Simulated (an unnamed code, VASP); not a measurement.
**Cross-check of AlSbP2 (CuAu-ordered zincblende type (invented)) between VASP and the unnamed code**

Wanted: the spread between two codes on one cell, functional and k mesh. The cell is generated by rule, not measured, and may not be a known phase. The cell is taken from a series of runs on this material, whose earlier steps may have relaxed, scaled, displaced or heated it; both programs get it as it stands.

Method: plane waves, with VASP 6.6.1 beside it; PBEsol, in the unnamed code.

## Step 1: The structure

The structure is tetragonal, space group P-4m2 (No. 115). Conventional cell: a = 3.980 Å, b = 3.980 Å, c = 6.164 Å, α = 90.00°, β = 90.00°, γ = 90.00°. Nearest to Al lie 4 P at 2.37 Å. Nearest to Sb lie 4 P at 2.68 Å. Nearest to P lie 2 Al at 2.37 Å and 2 Sb at 2.68 Å. Farther neighbours are not listed.

## Step 2: unnamed code: relaxation of cell and atoms, PBEsol

The unnamed code runs on its default PAW (the set named soft_2) files.

The relaxed volume is the usual yardstick between codes: in a stiff, nearly cubic crystal its relative difference is about their pressure difference at one cell divided by the bulk modulus.

input.yaml reads:

```yaml
crystal:
  lattice:
    - [3.9803306463, 0.0, 0.0]
    - [0.0, 3.9803306463, 0.0]
    - [0.0, 0.0, 6.1638592273]
  atoms:
    - { symbol: Al, position: [0.0, 0.0, 0.0] }
    - { symbol: Sb, position: [0.5, 0.5, 0.5] }
    - { symbol: P, position: [0.0, 0.5, 0.2080183188] }
    - { symbol: P, position: [0.5, 0.0, 0.7919816812] }
kpoints:
  mp_grid: { grid: [10, 10, 8] }
hamiltonian:
  xc: pbesol
scf:
  occupations: { method: gaussian, width: 0.1 }
output:
  forces: true
  stress: true
  eigenvalues: true
relax:
  adjacent_minimum: "off"
  f_tol: 0.005
  max_steps: 80
  cell: { stress_tol: 0.05 }
```

On the command line:

```sh
> dft run input.yaml --threads 2 --pin off --max-ram 5120MiB --backend cpu --events-out ev --progress --plain --runs-dir out
```

Numbers of over 12 decimals in the logs are rounded to 6 here.

What it wrote:

```text
Engine: dft, x86_64-unknown-linux-gnu
Pseudopotentials: kind: paw
Pseudopotential: Al, paw, valence charge 3, recommended cutoff 420 eV (normal), Al.paw
Pseudopotential: Sb, paw, valence charge 15, recommended cutoff 420 eV (normal), Sb.paw
Pseudopotential: P, paw, valence charge 5, recommended cutoff 420 eV (normal), P.paw
Functional definition: PBEsol
  exchange = pbesol_x
  correlation = pbesol_c
Crystal: 4 atoms, lattice volume = 97.654 Å³
Basis set: ecut = 420 eV, 1925 PW (Γ), exchange–correlation on 54×54×90 points (8 copies of the dense FFT grid, shifted against one another)
Bands: 18, of which v1, the nominal top of the filled ones, is band 14 counted from 1 (13 counted from 0)
Symmetry: 8 space group operations
Space group: P-4m2 (ITA 115), of the structure as read, at distance tolerance 4.6e-5 Å
k-points: 105 of 800 (time reversal used)
Non-local potential: Al, projectors of the file, l = 0: 2, l = 1: 2, l = 2: 1
Non-local potential: Sb, projectors of the file, l = 0: 2, l = 1: 2, l = 2: 2, l = 3: 2
Non-local potential: P, projectors of the file, l = 0: 2, l = 1: 2, l = 2: 2
PAW form: soft (Blöchl's): semilocal exchange-correlation on the pseudo side does not see the compensation charge
PAW frozen core: Al, regenerated for the run's functional, and the local potential with it (the file was generated under x = pbe(κ = 0.804, μ = 0.219515), c = pbe(β = 0.066725))
PAW frozen core: Sb, regenerated for the run's functional, and the local potential with it (the file was generated under x = pbe(κ = 0.804, μ = 0.219515), c = pbe(β = 0.066725))
PAW frozen core: P, regenerated for the run's functional, and the local potential with it (the file was generated under x = pbe(κ = 0.804, μ = 0.219515), c = pbe(β = 0.066725))
PAW one-centre angular grid: Al, 110 points (default); XC on 64 Gauss nodes
PAW one-centre angular grid: Sb, 590 points (default); XC on 64 Gauss nodes
PAW one-centre angular grid: P, 110 points (default); XC on 64 Gauss nodes
Initial density: superposition of atomic densities (neutral atoms: chi_scale 0, normalization atom), corrected by the library's trained network
Initial wavefunctions: pseudopotential atomic-orbital guess
Functional: x = pbesol(κ = 0.804, μ = 0.123457), c = pbesol(β = 0.046)
SCF iter   1: F=—  HF=-8412.474093 eV  |F-HF|=—  |Δ(HF+E_count)|=         —  Δρ=4.86e-3  dr2=4.20e-2  ethr=1.77e-3  ⟨swp⟩=7.3  Hψ=11348  notcnv=0
preconditioner: auto → Kerker (q_TF=auto, 2.215 Å⁻¹)  [metal: Δε(μ)=0.033 eV  Ē_g=7.667 eV  σ=0.100 eV  W_gap=0.19  n_scr=16 (ndim 8)  ℏωp=15.9 eV  f_vac=0.001  D(μ)=1.79/eV (n_scr^D=6)]
SCF iter   2: F=—  HF=-8412.464394 eV  |F-HF|=—  |Δ(HF+E_count)|=   9.70e-3  Δρ=2.44e-3  dr2=9.43e-3  ethr=1.50e-4  ⟨swp⟩=2.0  Hψ=3151  notcnv=0
SCF iter   3: F=—  HF=-8412.461907 eV  |F-HF|=—  |Δ(HF+E_count)|=   2.49e-3  Δρ=5.51e-4  dr2=7.13e-4  ethr=3.37e-5  ⟨swp⟩=2.6  Hψ=2852  notcnv=0
SCF iter   4: F=—  HF=-8412.461768 eV  |F-HF|=—  |Δ(HF+E_count)|=   1.39e-4  Δρ=1.99e-4  dr2=1.27e-4  ethr=2.54e-6  ⟨swp⟩=2.4  Hψ=2781  notcnv=0
SCF iter   5: F=—  HF=-8412.461753 eV  |F-HF|=—  |Δ(HF+E_count)|=   1.57e-5  Δρ=7.26e-5  dr2=1.62e-5  ethr=4.54e-7  ⟨swp⟩=2.6  Hψ=2878  notcnv=0
SCF iter   6: F=—  HF=-8412.461718 eV  |F-HF|=—  |Δ(HF+E_count)|=   3.50e-5  Δρ=2.01e-5  dr2=1.07e-6  ethr=5.77e-8  ⟨swp⟩=2.7  Hψ=2708  notcnv=0
SCF iter   7: F=—  HF=-8412.461718 eV  |F-HF|=—  |Δ(HF+E_count)|=   3.63e-7  Δρ=7.22e-6  dr2=1.11e-7  ethr=3.81e-9  ⟨swp⟩=2.1  Hψ=2582  notcnv=0
SCF iter   8: F=-8412.461718 eV  HF=-8412.461718 eV  |F-HF|=3.74e-9  |Δ(HF+E_count)|=   7.07e-8  Δρ=1.67e-6  dr2=5.15e-9  ethr=3.57e-10  ⟨swp⟩=7.0  Hψ=9076  notcnv=0
SCF 1 converged in 8 iterations: F = -8412.461718 eV  dr2 = 5.15e-9
  greatest PAW one-centre occupation: 0.997 electrons in one spin orbital (limit 2), on the Sb atom at site 1 (counted from 0), in its partial waves of l = 2
relax step   1: F+E_penalty+E_count = -8412.46171794 eV  Δ(F+E_penalty+E_count) = +0.000e0 eV  max|allowed force component| = 1.760e-2 eV/Å  Δτ_max = 0.0000 Å  P = +0.238 GPa  Ω = 97.654 Å³  (8 SCF iters, dr2 threshold 1.00e-7 eV, accepted)
[...]
relax step   2: F+E_penalty+E_count = -8412.46232953 eV  Δ(F+E_penalty+E_count) = -6.116e-4 eV  max|allowed force component| = 3.835e-2 eV/Å  Δτ_max = 0.0042 Å  P = -0.106 GPa  Ω = 98.130 Å³  energy of the carried Pulay correction = -9.047e-5 eV  (4 SCF iters, dr2 threshold 4.00e-7 eV, accepted)
[...]
relax step   3: F+E_penalty+E_count = -8412.46268181 eV  Δ(F+E_penalty+E_count) = -3.523e-4 eV  max|allowed force component| = 2.517e-3 eV/Å  Δτ_max = 0.0042 Å  P = -0.038 GPa  Ω = 97.967 Å³  energy of the carried Pulay correction = -5.940e-5 eV  (4 SCF iters, dr2 threshold 9.19e-8 eV, accepted)
[...]
relax step   4: F+E_penalty+E_count = -8412.46273034 eV  Δ(F+E_penalty+E_count) = -4.854e-5 eV  max|allowed force component| = 3.212e-3 eV/Å  Δτ_max = 0.0010 Å  P = -0.014 GPa  Ω = 97.895 Å³  energy of the carried Pulay correction = -4.589e-5 eV  (4 SCF iters, dr2 threshold 7.34e-9 eV, accepted)
[...]
relax step   5: F+E_penalty+E_count = -8412.46278335 eV  Δ(F+E_penalty+E_count) = -5.301e-5 eV  max|allowed force component| = 3.199e-3 eV/Å  Δτ_max = 0.0000 Å  P = -0.014 GPa  Ω = 97.895 Å³  stress off target by 1.83e-2 GPa  SCF on the basis re-selected at this cell (its energy is not comparable with the rows above)  (5 SCF iters)
basis re-selected at this cell: Δ(F+E_penalty+E_count) = -5.301e-5 eV, ΔP = +0.001 GPa vs the last step (what re-selecting the basis moved, of the pressure what is left beyond the Pulay correction that the steps carried, after the strain that the cell walked since its last selection, with what the two solves' SCF thresholds leave and, on support functions, any second-order correction that the steps lacked; it is no m [...]
SCF converged after 5 iterations
Free energy (F): -8412.462783 eV
Harris-Foulkes:  -8412.462783 eV  (|F-HF|=1.82e-12)
Internal energy: -8412.454343 eV  (E = F + TS)
E sigma→0 (E₀):  -8412.458563 eV
Entropy (-TS):   -0.008440 eV (-2.110 meV/atom)
Fermi energy:    6.925935 eV
--- Per-component energies (eV) ---
  E_band       = -207.014737
  E_kinetic    = 368.694441
  E_local      = -2208.040523  (includes V_loc(G=0)·N_el)
  E_nonlocal   = 442.080186
  E_hartree    = 973.070303
  E_xc         = -297.516419
  E_vxc        = -245.267367  (∫ρ·V_xc dr)
  E_paw        = -6061.370681  (= ΣΔE_a)
  E_vpaw       = -510.622199  (= ΣTr[D̂ρ^β])
  E_aug_tail   = 0.000002  (compensation charges beyond the density's cutoff)
  E_ewald      = -1629.814841
  E_core_change = 0.443188  (= ΣΔE_core)
  E_smearing   = -0.008440  (= −TS)
  E_closure    = 0.000000  (closes the sum)
  Σ components = -8412.462783   (vs F -8412.462783, Δ=0.00e0)
--- Forces (eV/Å), atoms counted from 1 ---
  atom   1  Al    -0.00000000    -0.00000000     0.00000000
  atom   2  Sb    -0.00000000    -0.00000000     0.00000000
  atom   3  P     -0.00000000    -0.00000000    -0.00319926
  atom   4  P     -0.00000000     0.00000000     0.00319926
  max |Σ_I F_I| component: 8.83e-16 eV/Å
--- Stress (GPa, compression-positive) ---
       -0.018287      -0.000000      -0.000000
       -0.000000      -0.018287       0.000000
       -0.000000       0.000000      -0.004683
  P = ⅓ Tr σ = -0.0138 GPa (-0.138 kbar)
--- Band table (eV; the first three rows and the last of 105) ---
  k-point 0: bands = [... 10 lower, 4.2331, 5.1670, 5.3614, 5.3614, 7.4591, 8.0566, 8.0711, 8.0711]
  k-point 1: bands = [... 10 lower, 3.7491, 5.2129, 5.2129, 5.5751, 7.5628, 8.1340, 8.2643, 8.2643]
  k-point 2: bands = [... 10 lower, 3.5601, 4.8693, 4.8693, 6.1332, 7.7479, 8.3416, 8.3890, 8.7222]
  k-point 104: bands = [... 10 lower, 2.2534, 2.2534, 2.8800, 7.4183, 8.2527, 8.2527, 8.9805, 9.6493]
--- Relaxed structure (4 steps of the walk, 4 accepted, 1 SCFs on fresh bases) ---
  F+E_penalty+E_count = -8412.46278335 eV   max|allowed force component| = 3.199e-3 eV/Å   (the final SCF, on the basis selected at the relaxed cell)
  cell:  # Å, volume = 97.8954 Å³
    - [3.967964, 0, 0]
    - [0, 3.967964, 0.0]
    - [0, 0.0, 6.217659]
  atoms:
    - { symbol: Al, position: [0, 0, 0] }
    - { symbol: Sb, position: [0.500000, 0.500000, 0.500000] }
    - { symbol: P, position: [0, 0.500000, 0.208183] }
    - { symbol: P, position: [0.500000, 0, 0.791817] }
```

The job ended after 14 s (2 threads of AMD EPYC 9R45 (Zen 5), shared host; peak memory 0.52 GiB).

Reading the cycles: dr2 is the Hartree energy of the density residual (eV), the measure of convergence; HF is the Harris–Foulkes estimate of the energy, which meets the free energy F at convergence.

## Step 3: VASP: relaxation of cell and atoms, PBEsol

The same cell, functional, mesh and smearing now go to VASP, with its own data sets.

Lines of VASP's logs that name or quote its potential files are left out.

INCAR reads:

```
SYSTEM = AlSbP2
PREC = Accurate
ENCUT = 500
EDIFF = 1E-07
NELM = 120
ISMEAR = 0
SIGMA = 0.1
LREAL = .FALSE.
ALGO = Normal
GGA = PS
NBANDS = 15
LORBIT = 11
LWAVE = .FALSE.
LCHARG = .FALSE.
ISIF = 3
IBRION = 2
NSW = 80
EDIFFG = -0.005
LASPH = .TRUE.
GGA_COMPAT = .FALSE.
NELMIN = 4
```

POSCAR reads:

```
AlSbP2
1.0
    3.9803310000      0.0000000000      0.0000000000
    0.0000000000      3.9803310000      0.0000000000
    0.0000000000      0.0000000000      6.1638590000
Al Sb P
1 1 2
Direct
    0.0000000000      0.0000000000      0.0000000000
    0.5000000000      0.5000000000      0.5000000000
    0.0000000000      0.5000000000      0.2080183047
    0.5000000000      0.0000000000      0.7919816952
```

KPOINTS reads:

```
Automatic mesh
0
Gamma
10 10 8
0 0 0
```

The projector-augmented-wave data sets are Al, Sb and P (PBE family, release 64).

On the command line:

```sh
> mpirun -np 1 vasp_std
```

What it wrote:

```text
[banner, memory and clock lines left out]
running    1 mpi-ranks, on    1 nodes
 distrk:  each k-point on    1 cores,    1 groups
 distr:  one band on    1 cores,    1 groups

 POSCAR found type information on POSCAR AlSbP
 POSCAR found :  3 types and       4 ions
|                                                                             |
|               ----> ADVICE to this user running VASP <----                  |
|                                                                             |
|     You enforced a specific xc type in the INCAR file but a different       |
|     [... a line on the potential file left out ...]
|     I HOPE YOU KNOW WHAT YOU ARE DOING!                                     |
|                                                                             |

 LDA part: xc-table for (Slater+PW92), standard interpolation
 POSCAR, INCAR and KPOINTS ok, starting setup
 FFT: planning ... GRIDC
 FFT: planning ... GRID_SOFT
 FFT: planning ... GRID
 WAVECAR not read
 entering main loop
       N       E                     dE             d eps       ncg     rms          rms(c)
DAV:   1     0.577040533058E+02    0.57704E+02   -0.62834E+03  3150   0.908E+02
DAV:   2    -0.158406894098E+02   -0.73545E+02   -0.69299E+02  4184   0.149E+02
DAV:   3    -0.206944397883E+02   -0.48538E+01   -0.47805E+01  4165   0.406E+01
DAV:   4    -0.207575126614E+02   -0.63073E-01   -0.63039E-01  3948   0.563E+00
DAV:   5    -0.207588089393E+02   -0.12963E-02   -0.12962E-02  4346   0.802E-01    0.620E+00
DAV:   6    -0.199425054614E+02    0.81630E+00   -0.14899E+00  3619   0.683E+00    0.387E+00
DAV:   7    -0.199244422150E+02    0.18063E-01   -0.40720E-01  4179   0.312E+00    0.198E+00
DAV:   8    -0.199120869573E+02    0.12355E-01   -0.19624E-02  3773   0.869E-01    0.773E-01
DAV:   9    -0.199105603537E+02    0.15266E-02   -0.69080E-03  3990   0.518E-01    0.125E-01
DAV:  10    -0.199106037972E+02   -0.43444E-04   -0.39693E-04  4088   0.128E-01    0.662E-02
DAV:  11    -0.199106586232E+02   -0.54826E-04   -0.12722E-04  3822   0.675E-02    0.250E-02
DAV:  12    -0.199106653296E+02   -0.67064E-05   -0.93712E-06  4067   0.193E-02    0.160E-02
DAV:  13    -0.199106662306E+02   -0.90104E-06   -0.12463E-06  4046   0.635E-03    0.473E-03
DAV:  14    -0.199106665105E+02   -0.27986E-06   -0.38612E-07  4067   0.339E-03    0.796E-04
DAV:  15    -0.199106665211E+02   -0.10563E-07   -0.41441E-08  2338   0.124E-03
   1 F= -.19910667E+02 E0= -.19906509E+02  d E =-.199107E+02
[...]
2 F= -.19911586E+02 E0= -.19907612E+02  d E =-.919208E-03
[...]
3 F= -.19911600E+02 E0= -.19907606E+02  d E =-.933330E-03
[...]
4 F= -.19911853E+02 E0= -.19907793E+02  d E =-.253095E-03
[...]
5 F= -.19912059E+02 E0= -.19907882E+02  d E =-.458874E-03
[...]
6 F= -.19912061E+02 E0= -.19907871E+02  d E =-.461309E-03
[...]
7 F= -.19912167E+02 E0= -.19907934E+02  d E =-.105369E-03
 trial-energy change:   -0.000105  1 .order   -0.000105   -0.000134   -0.000076
 step:   3.1809(harm=  3.1809)  dis= 0.00375  next Energy=   -19.912216 (dE=-0.155E-03)
 bond charge predicted
       N       E                     dE             d eps       ncg     rms          rms(c)
DAV:   1    -0.199122211252E+02   -0.54622E-04   -0.75268E-03  3479   0.465E-01    0.484E-02
DAV:   2    -0.199122298014E+02   -0.86762E-05   -0.43280E-04  4270   0.127E-01    0.232E-02
DAV:   3    -0.199122202648E+02    0.95366E-05   -0.12659E-05  3843   0.223E-02    0.133E-02
DAV:   4    -0.199122174150E+02    0.28498E-05   -0.67724E-06  3948   0.141E-02    0.252E-03
DAV:   5    -0.199122175947E+02   -0.17973E-06   -0.81203E-07  3822   0.528E-03    0.164E-03
DAV:   6    -0.199122176274E+02   -0.32742E-07   -0.21983E-08  2142   0.992E-04
   8 F= -.19912218E+02 E0= -.19907932E+02  d E =-.156468E-03
 curvature:  -2.12 expect dE=-0.259E-05 dE for cont linesearch -0.338E-08
 trial: gam= 0.00999 g(F)=  0.495E-08 g(S)=  0.121E-05 ort = 0.455E-06 (trialstep = 0.174E+01)
 search vector abs. value=  0.124E-05
 reached required accuracy - stopping structural energy minimisation
```

Hardware: 1 MPI rank of AMD EPYC 9R14 (Zen 4), shared host.

[end of part 1 of 2]

[Lines on the potential files, build, host, timing and source positions are cut from VASP's logs without a mark.]

[Logs are printed without paths, hosts, clocks, repeated set-up lines and the standing remarks that a program may print on its own settings, such as how far it seeks lower states.]

[Hosts, paths, dates, database ids (printed as entryN), source tags and the programs' standing remarks are cut or masked in the printed files.]

[VASP runs that did not converge can be left out without a line of their own.]
